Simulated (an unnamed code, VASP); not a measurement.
Two plane-wave programs on Ag5PS3Cl2 (a cell with a defect)

```
Cl Ag S P
1.0
    -7.56163   -0.07202    0.01494
    -0.01262   -0.00121    6.36528
     0.04785    5.66145    3.18156
Cl Ag S P
2 5 3 1
Direct
  0.49004 0.30811 0.61028
  0.47717 0.95736 0.35290
  0.77732 0.68397 0.40002
  0.22077 0.05541 0.62608
  0.21204 0.70833 0.38000
  0.79184 0.07734 0.60439
  0.51988 0.37323 0.01441
  0.98921 0.11785 0.29963
  0.81621 0.66826 0.96548
  0.23459 0.63941 0.02689
  0.99558 0.45122 0.00973
```

Alike in both runs: task single point; functional PBE; k mesh 3 × 3 × 3; occupations gaussian, width 0.05 eV; no spin polarisation.

|  | VASP | unnamed code |
| --- | --- | --- |
| version | VASP 6.6.1 | unnamed code |
| potentials or method | VASP PAW PBE potentials, release 64 (Cl, Ag, S, P) | PAW, plane waves, scalar-relativistic |
| plane-wave cutoff (eV) | 520 | 420 |
| valence electrons in the cell | 92 | 132 |

|  | VASP | unnamed code | unnamed code less VASP |
| --- | --- | --- | --- |
| pressure (GPa) | 0.8 | 1.0 | +0.21 |
| largest component of the traceless stress (GPa) | 2.83 | 2.91 | +0.080 |
| rms of the force components (eV/Å) | 1.546 | 1.593 | +0.0464 |

With one functional, cell and mesh, what is left measures potentials, basis and numerics. The two sets of potentials don't hold the same shells in valence. The unnamed code warned: «force_scf_threshold_loose».
